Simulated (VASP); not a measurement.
Method: modified Becke-Johnson potential (mBJ), VASP's LDA PAW potentials (set 64) (plane waves; VASP).

The input files of a VASP run:

**KPOINTS**
```
Automatic mesh
0
Gamma
5 7 7
0 0 0
```

POSCAR:
```
GaN
1
    4.3294903795     0.0000000000     0.0000000000
    0.0000000000     3.0624446368     0.0000000000
    0.0000000000     0.0000000000     3.2157899176
Ga N
2 2
Direct
  0.0044239695   0.0000000000   0.0000000000
  0.5044239695   0.5000000000   0.5000000000
  0.2455760305   0.0000000000   0.5000000000
  0.7455760305   0.5000000000   0.0000000000
```

INCAR:
```
ISIF=0
LMAXMIX=4   # l cut-off of mixed one-centre charges
ENCUT=520   # plane-wave cut-off (eV)
SYSTEM=GaN
LREAL=.FALSE.   # projection in real space or not
EDIFF=1E-6   # SCF stop (eV)
ISMEAR=0   # Gaussian
LWAVE=.FALSE.
PREC=Accurate
NELM=200   # most electronic steps
LORBIT=11   # lm-projected
SIGMA=0.05   # width (eV)
LCHARG=.FALSE.
LASPH=.TRUE.   # aspherical one-centre terms
LMIXTAU=.TRUE.
ALGO=Normal
METAGGA=MBJ
```

File KPOINTS_OPT:
```
k-points along high-symmetry lines
15
Line-mode
Reciprocal
  0.000000   0.000000   0.000000 ! GAMMA
  0.500000   0.500000   0.000000 ! S

  0.000000   0.000000   0.000000 ! GAMMA
  0.000000   0.000000   0.500000 ! Z

  0.000000   0.000000   0.000000 ! GAMMA
  0.500000   0.000000   0.000000 ! X

  0.000000   0.000000   0.000000 ! GAMMA
  0.000000   0.500000   0.000000 ! Y

  0.000000   0.000000   0.000000 ! GAMMA
  0.500000   0.000000   0.500000 ! U

  0.000000   0.000000   0.000000 ! GAMMA
  0.000000   0.500000   0.500000 ! T

  0.500000   0.500000   0.000000 ! S
  0.500000   0.500000   0.500000 ! R

  0.000000   0.000000   0.500000 ! Z
  0.500000   0.500000   0.500000 ! R
```

POTCAR, in this order: Ga_d N (LDA.64 set). Program: vasp_std. Read from the step before: WAVECAR.

The resulting files:

File OUTCAR:
```
 ion  position               nearest neighbor table
   1  0.004  0.000  0.000-   4 1.90   4 1.90   3 1.92   3 1.92
   2  0.504  0.500  0.500-   3 1.90   3 1.90   4 1.92   4 1.92
   3  0.246  0.000  0.500-   2 1.90   2 1.90   1 1.92   1 1.92
   4  0.746  0.500  0.000-   1 1.90   1 1.90   2 1.92   2 1.92
  LATTYP: Found a simple orthorhombic cell.
 ALAT       =     3.0624446368
 B/A-ratio  =     1.0500728336
 C/A-ratio  =     1.4137367015
 Subroutine PRICEL returns following result:
  LATTYP: Found a body centered orthorhombic cell.
 ALAT       =     3.0624446368
 B/A-ratio  =     1.0500728336
 C/A-ratio  =     1.4137367015
 Subroutine GETGRP returns: Found  4 space group operations
The static configuration has the point symmetry C_2v.
The dynamic configuration has the point symmetry C_2v.
 Subroutine INISYM returns: Found  4 space group operations
 Subroutine IBZKPT returns following result:
 Found     48 irreducible k-points:

 Following reciprocal coordinates:
            Coordinates               Weight
  0.000000  0.000000  0.000000      1.000000
  0.200000  0.000000  0.000000      2.000000
  0.400000  0.000000  0.000000      2.000000
  0.000000  0.142857  0.000000      2.000000
  0.200000  0.142857  0.000000      4.000000
  0.400000  0.142857  0.000000      4.000000
  0.000000  0.285714  0.000000      2.000000
  0.200000  0.285714  0.000000      4.000000
  0.400000  0.285714  0.000000      4.000000
  0.000000  0.428571  0.000000      2.000000
  0.200000  0.428571  0.000000      4.000000
  0.400000  0.428571  0.000000      4.000000
  0.000000  0.000000  0.142857      2.000000
  0.200000  0.000000  0.142857      4.000000
  0.400000  0.000000  0.142857      4.000000
  0.000000  0.142857  0.142857      4.000000
  0.200000  0.142857  0.142857      8.000000
...
```

### OSZICAR
```
       N       E                     dE             d eps       ncg     rms          rms(c)
DAV:   1    -0.626626423589E+02   -0.62663E+02   -0.64546E+00  2848   0.429E+01    0.199E+00
DAV:   2    -0.633234879470E+02   -0.66085E+00   -0.51536E+00  2800   0.328E+01    0.351E+00
DAV:   3    -0.639928999103E+02   -0.66941E+00   -0.54275E-01  2534   0.660E+00    0.396E+00
DAV:   4    -0.630030190929E+02    0.98988E+00   -0.27443E-01  2808   0.627E+00    0.304E+00
DAV:   5    -0.608114251504E+02    0.21916E+01   -0.44757E-01  2932   0.470E+00    0.112E+00
DAV:   6    -0.600045352895E+02    0.80689E+00   -0.26991E-02  3170   0.234E+00    0.841E-01
DAV:   7    -0.596253799626E+02    0.37916E+00   -0.75466E-02  2396   0.226E+00    0.558E-01
DAV:   8    -0.593027922506E+02    0.32259E+00   -0.96455E-03  2334   0.909E-01    0.362E-01
DAV:   9    -0.589715719224E+02    0.33122E+00   -0.18713E-02  2448   0.110E+00    0.146E-01
DAV:  10    -0.587430727157E+02    0.22850E+00   -0.35847E-03  2482   0.448E-01    0.637E-02
DAV:  11    -0.587739324244E+02   -0.30860E-01   -0.60072E-04  2630   0.238E-01    0.451E-02
DAV:  12    -0.587075960525E+02    0.66336E-01   -0.19431E-04  2454   0.145E-01    0.559E-02
DAV:  13    -0.587590713048E+02   -0.51475E-01   -0.20393E-04  2658   0.143E-01    0.918E-03
DAV:  14    -0.587675339889E+02   -0.84627E-02   -0.35641E-05  2662   0.613E-02    0.772E-03
DAV:  15    -0.587637476951E+02    0.37863E-02   -0.49238E-06  2360   0.252E-02    0.478E-03
DAV:  16    -0.587701448702E+02   -0.63972E-02   -0.58526E-06  2006   0.207E-02    0.243E-03
DAV:  17    -0.587673248703E+02    0.28200E-02   -0.95428E-07  1080   0.120E-02    0.121E-03
DAV:  18    -0.587680199333E+02   -0.69506E-03   -0.31844E-07  1062   0.532E-03    0.305E-04
DAV:  19    -0.587677128775E+02    0.30706E-03   -0.11708E-07  1074   0.372E-03    0.348E-04
DAV:  20    -0.587681587691E+02   -0.44589E-03   -0.36015E-08  1062   0.270E-03    0.614E-04
DAV:  21    -0.587679479209E+02    0.21085E-03   -0.15315E-08  1074   0.148E-03    0.304E-04
DAV:  22    -0.587681568435E+02   -0.20892E-03   -0.60493E-09  1074   0.105E-03    0.201E-04
DAV:  23    -0.587680557664E+02    0.10108E-03   -0.31936E-09  1062   0.673E-04    0.549E-05
DAV:  24    -0.587680570935E+02   -0.13271E-05   -0.15964E-09  1074   0.398E-04    0.266E-05
DAV:  25    -0.587680618484E+02   -0.47549E-05   -0.46942E-10  1062   0.347E-04    0.204E-05
DAV:  26    -0.587680783823E+02   -0.16534E-04   -0.22661E-10  1074   0.148E-04    0.112E-05
DAV:  27    -0.587680650951E+02    0.13287E-04   -0.98880E-11  1074   0.105E-04    0.727E-06
DAV:  28    -0.587680661346E+02   -0.10395E-05   -0.38766E-11  1074   0.676E-05    0.700E-06
DAV:  29    -0.587680665137E+02   -0.37911E-06   -0.18041E-11  1074   0.491E-05
   1 F= -.58768067E+02 E0= -.58768067E+02  d E =-.155746E-11
       N       E                     dE             ncg
       N       E                     dE             ncg
       N       E                     dE             ncg
```

File OUTCAR:
```
------------------------ aborting loop because EDIFF is reached ----------------------------------------
  volume of cell :       42.64
      direct lattice vectors                 reciprocal lattice vectors
     4.329490380  0.000000000  0.000000000     0.230974067  0.000000000  0.000000000
     0.000000000  3.062444637  0.000000000     0.000000000  0.326536515  0.000000000
     0.000000000  0.000000000  3.215789918     0.000000000  0.000000000  0.310965587
  FREE ENERGIE OF THE ION-ELECTRON SYSTEM (eV)
  ---------------------------------------------------
  free  energy   TOTEN  =       -58.7680665137 eV

  energy  without entropy=      -58.7680665137  energy(sigma->0) =      -58.76806651

     CMBJ =    1.0000

     CMBJA=   -0.0120

     CMBJB=    1.0230

     CMBJE=    0.5000

    CMBJ =    1.3415

 total charge

# of ion       s       p       d       tot
------------------------------------------
    1        0.655   0.766  10.236  11.657
    2        0.655   0.766  10.236  11.657
    3        1.290   2.623   0.000   3.912
    4        1.290   2.623   0.000   3.912
--------------------------------------------------
tot          3.890   6.778  20.471  31.139
```
(Selected blocks of OUTCAR.)

### OUTCAR
```
 val. band max:        6.7678195759   @ k =   0.0000   0.0000   0.0000

 cond. band min:       9.8698880197   @ k =   0.0000   0.0000   0.0000


 Fermi energy:         6.9806494102

 k-point     1 :       0.0000    0.0000    0.0000
  band No.  band energies     occupation
      1     -10.2697      2.00000
      2      -8.9962      2.00000
      3      -6.7642      2.00000
      4      -6.7558      2.00000
      5      -6.7439      2.00000
      6      -6.5376      2.00000
      7      -6.4241      2.00000
      8      -6.3783      2.00000
      9      -6.2537      2.00000
     10      -6.2529      2.00000
     11      -6.1596      2.00000
     12      -4.9321      2.00000
     13       0.9463      2.00000
     14       3.4233      2.00000
     15       4.1174      2.00000
     16       6.4564      2.00000
     17       6.7010      2.00000
     18       6.7678      2.00000
     19       9.8699      0.00000
     20      11.0652      0.00000
     21      15.0262      0.00000
     22      18.2540      0.00000

 k-point     2 :       0.2000    0.0000    0.0000
  band No.  band energies     occupation
      1     -10.1229      2.00000
      2      -9.0763      2.00000
      3      -6.7324      2.00000
      4      -6.7282      2.00000
      5      -6.7046      2.00000
      6      -6.5195      2.00000
      7      -6.4604      2.00000
      8      -6.4210      2.00000
      9      -6.2636      2.00000
     10      -6.2447      2.00000
     11      -6.1686      2.00000
     12      -5.3086      2.00000
     13       1.5202      2.00000
     14       3.6725      2.00000
     15       4.3438      2.00000
     16       5.8012      2.00000
     17       6.1070      2.00000
     18       6.4790      2.00000
     19      10.8538      0.00000
     20      11.4839      0.00000
     21      15.2198      0.00000
     22      18.0369      0.00000

 k-point     3 :       0.4000    0.0000    0.0000
  band No.  band energies     occupation
      1      -9.7495      2.00000
...
```

mBJ is a potential without an energy functional, so only the levels count.

The compound is GaN in the zinc blende structure, a metastable form; wurtzite is the usual one. This cell is a film held at an in-plane strain of -3 % and -3 %.
